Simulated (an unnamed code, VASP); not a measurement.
# Te2Mo: VASP beside the unnamed code, part 3 of 3

One calculation is typed for both programs; each brings its own data sets. How far apart do they land? The cell is taken from a series of runs on this material, whose earlier steps may have relaxed, scaled, displaced or heated it; both programs get it as it stands.

VASP 6.6.1 and the unnamed code.

So far: VASP: zone-centre phonons, PBEsol, pair 1; the unnamed code: zone-centre phonons, PBEsol, pair 1; Side by side; the unnamed code: zone-centre phonons, PBEsol, pair 2; VASP: zone-centre phonons, PBEsol, pair 2; Comparison.

### 8. VASP: zone-centre phonons, PBEsol, pair 3

Level of this step: PBEsol, no spin polarisation; plane waves and PAW (Mo_sv, Te) (VASP).

Second derivatives magnify differences that forces hide, and they need a tight electronic threshold.

The input, INCAR:

```
SYSTEM = Te2Mo
PREC = Accurate
ENCUT = 500
EDIFF = 1E-08
NELM = 120
ISMEAR = 0
SIGMA = 0.01
LREAL = .FALSE.
ALGO = Normal
GGA = PS
NBANDS = 19
LASPH = .TRUE.
LORBIT = 11
LWAVE = .FALSE.
LCHARG = .FALSE.
ISIF = 2
IBRION = 8
GGA_COMPAT = .FALSE.
EFERMI = MIDGAP
NELMDL = -8
KPAR = 2
```

The input, POSCAR:

```
Te2Mo
1.0
    3.5957053699      0.0000000000      0.0000000000
   -1.7978526849      3.1139721949      0.0000000000
    0.0000000000      0.0000000000     31.0000000000
Mo Te
1 2
Direct
    0.3333333333      0.6666666667      0.3225806452
    0.6666666666      0.3333333334      0.3795007483
    0.6666666666      0.3333333334      0.2656605420
```

The input, KPOINTS:

```
Automatic mesh
0
Gamma
9 9 1
0 0 0
```

Potentials, in the order of the species: Mo_sv and Te (PBE family, release 64).

On the command line:

```
$ mpirun -np 2 vasp_std
```

Numbers of over 12 decimals in the logs are rounded to 6 here.

Output:

```text
[... set-up lines as in an earlier step ...]
 entering main loop
       N       E                     dE             d eps       ncg     rms          rms(c)
DAV:   1     0.127924947425E+03    0.12792E+03   -0.11866E+04   648   0.958E+02
DAV:   2    -0.947781232745E+01   -0.13740E+03   -0.13541E+03   673   0.188E+02
DAV:   3    -0.201034475635E+02   -0.10626E+02   -0.10553E+02   648   0.467E+01
DAV:   4    -0.203352786291E+02   -0.23183E+00   -0.23151E+00   648   0.715E+00
[...]
DAV:  29    -0.195528597015E+02   -0.26846E-07    0.30926E-09   316   0.395E-05    0.641E-05
DAV:  30    -0.195528597156E+02   -0.14105E-07    0.30762E-09   302   0.344E-05    0.128E-05
DAV:  31    -0.195528597179E+02   -0.23178E-08    0.31683E-09   291   0.163E-05
   1 F= -.19552860E+02 E0= -.19552860E+02  d E =0.000000E+00
 Linear response reoptimize wavefunctions to high precision
DAV:   1    -0.195528597192E+02   -0.13688E-08    0.31760E-09   295   0.872E-06
DAV:   2    -0.195528597193E+02   -0.98225E-10    0.31769E-09   288   0.363E-06
[...]
RMM:  10    -0.382555698816E-01    0.32729E-07   -0.28954E-08  3024   0.656E-05    0.270E-05
RMM:  11    -0.382555526703E-01    0.17211E-07   -0.23167E-08  2812   0.215E-05    0.638E-06
RMM:  12    -0.382555493768E-01    0.32935E-08   -0.83712E-09  3027   0.997E-06    0.197E-06
 first order change of Fermi-energy   0.15819E-03
 force on displaced ion       2 direction 1 :  -6.659  -0.000   0.001
 Linear response progress:
  Degree of freedom:   4/  4
       N       E                     dE             d eps       ncg     rms          rms(c)
RMM:   1    -0.883006055983E-01   -0.88301E-01    0.20670E-02  1104   0.107E+00
RMM:   2    -0.838592898244E-01    0.44413E-02   -0.57689E-03   779   0.336E-01    0.178E-01
RMM:   3    -0.837411517888E-01    0.11814E-03   -0.98949E-04   716   0.167E-01    0.168E-01
RMM:   4    -0.836806021705E-01    0.60550E-04   -0.14833E-04   711   0.712E-02    0.114E-01
[...]
RMM:  16    -0.837075227542E-01   -0.32944E-06   -0.25981E-08   845   0.231E-04    0.519E-05
RMM:  17    -0.837075536261E-01   -0.30872E-07    0.65304E-08   865   0.736E-05    0.637E-05
RMM:  18    -0.837075456468E-01    0.79794E-08   -0.19263E-08   829   0.721E-05    0.432E-05
 first order change of Fermi-energy   0.13500E+01
 force on displaced ion       2 direction 3 :  -0.000   0.000 -12.486
 Linear response finished
```

From OUTCAR (step 8):

```text
  Total       -2.0227479     -2.0227479      0.1018409     -0.0000000      0.0000000     -0.0000000
  in kB       -9.3366660     -9.3366660      0.4700806     -0.0000000      0.0000000     -0.0000000
  external PRESSURE =      -6.0677505 kB  Pullay stress =       0.0000000 kB

 POSITION                                       TOTAL-FORCE (eV/Angst)
 -----------------------------------------------------------------------------------
     -0.00000      2.07598     10.00000         0.000000      0.000000     -0.000000
      1.79785      1.03799     11.76452        -0.000000     -0.000000      0.031527
      1.79785      1.03799      8.23548        -0.000000     -0.000000     -0.031527
 -----------------------------------------------------------------------------------
    total drift:                                0.000000     -0.000000      0.000006

[... 2 further parts left out ...]
```

### 9. The unnamed code: zone-centre phonons, PBEsol, pair 3

The same cell, functional and mesh now go to the unnamed code, which takes its cutoff from its data sets.

The cell is taken from a series of runs on this material, whose earlier steps may have relaxed, scaled, displaced or heated it; both programs get it as it stands.

The input, input.yaml:

```yaml
crystal:
  lattice:
    - [3.5957053699, 0.0, 0.0]
    - [-1.7978526849, 3.1139721949, 0.0]
    - [0.0, 0.0, 31.0]
  atoms:
    - { symbol: Mo, position: [0.3333333333, 0.6666666667, 0.3225806452] }
    - { symbol: Te, position: [0.6666666667, 0.3333333333, 0.3795007483] }
    - { symbol: Te, position: [0.6666666667, 0.3333333333, 0.265660542] }
  periodic: [true, true, false]
kpoints:
  mp_grid: { grid: [9, 9, 1] }
hamiltonian:
  xc: pbesol
  pseudopotentials: { kind: paw, paw: { folder: soft_1 }, xc_functional: pbe }
scf:
  occupations: { method: fixed }
output:
  eigenvalues: true
phonons:
  method: dfpt
```

On the command line:

```
$ dft run input.yaml --threads 4 --pin off --max-ram 16384MiB --backend cpu --events-out ev --progress --plain --runs-dir out
```

Output:

```text
[...]
Crystal: 3 atoms, lattice volume = 347.105 Å³
Basis set: ecut = 420 eV, 6679 PW (Γ), exchange–correlation on 50×50×432 points (8 copies of the dense FFT grid, shifted against one another)
Bands: 28, of which v1, the nominal top of the filled ones, is band 23 counted from 1 (22 counted from 0)
Symmetry: 12 space group operations
[...]
k-point 2: bands = [... 19 lower, -6.6734, -6.3403, -5.9101, -5.6209, -3.3431, -2.8783, -2.7494, -1.6113, ... 1 higher]
  k-point 24: bands = [... 19 lower, -7.7357, -7.2263, -6.0890, -5.4909, -3.5891, -3.4718, -2.8700, -1.4481, ... 1 higher]
[...]
ASR residual: 2.970e-4 → 0.000e0 eV/Å²; symmetrization residual: 2.787e-5 eV/Å²
[...]
ASR residual per site (eV/Å²): 2.97e-4 7.79e-5 7.06e-5
  Γ frequencies (cm⁻¹): 0.00 0.00 0.00 116.33 116.33 172.75 232.88 232.88 290.00
[...]
[key lines of the parts left out:]
SCF converged after 11 iterations
Free energy (F): -18701.423459 eV
Fermi energy:    -5.060146 eV
```

The job ended after 59 s (4 threads of Arm Neoverse V1, shared host; peak memory 1.2 GiB).

### 10. Differences

What differs besides the data sets and the points named for the pairs above, as far as they apply: the data sets hold 46 valence electrons in the unnamed code (on its PAW soft_1 files) and 26 in VASP. Total energies have different zeros and are not compared.

The two programs side by side:

```
                  quantity  unnamed  VASP  difference
optical mode 1 to 2 (cm⁻¹)   116.3  116.4     -0.07 %
     optical mode 3 (cm⁻¹)   172.8  173.5     -0.43 %
optical mode 4 to 5 (cm⁻¹)   232.9  232.9     -0.01 %
     optical mode 6 (cm⁻¹)   290.0  290.8     -0.29 %
```

Modes are paired by rising frequency, not by their patterns, so a pair may set unlike modes beside each other; they are those without the splitting of longitudinal modes. Where the cell holds vacuum, a pressure given here is an average over it and none of the material.

### 11. Outcome

| Item | Value |
| --- | --- |
| r.m.s. difference of the optical zone-centre modes, each program's sorted by frequency (zone-centre phonons, PBEsol, pair 1) | 0.45 cm⁻¹ |
| r.m.s. difference of the optical zone-centre modes, each program's sorted by frequency (zone-centre phonons, PBEsol, pair 2) | 0.45 cm⁻¹ |
| r.m.s. difference of the optical zone-centre modes, each program's sorted by frequency (zone-centre phonons, PBEsol, pair 3) | 0.46 cm⁻¹ |

What this shows: The r.m.s. difference of the optical zone-centre modes, each program's sorted by frequency is 0.45 cm⁻¹ (zone-centre phonons, PBEsol, pair 1). The data sets hold unlike numbers of valence electrons (46 in the unnamed code and 26 in VASP), so part of the differences may come from the potentials. Such differences can come from data sets, numerical settings and the points named under the comparisons, not from the functional's error against experiment.

[Lines on the potential files, build, host, timing and source positions are cut from VASP's logs without a mark.]

[Logs are printed without paths, hosts, clocks, repeated set-up lines and the standing remarks that a program may print on its own settings, such as how far it seeks lower states.]

[Hosts, paths, dates, database ids (printed as entryN), source tags and the programs' standing remarks are cut or masked in the printed files.]

[VASP runs that did not converge can be left out without a line of their own.]
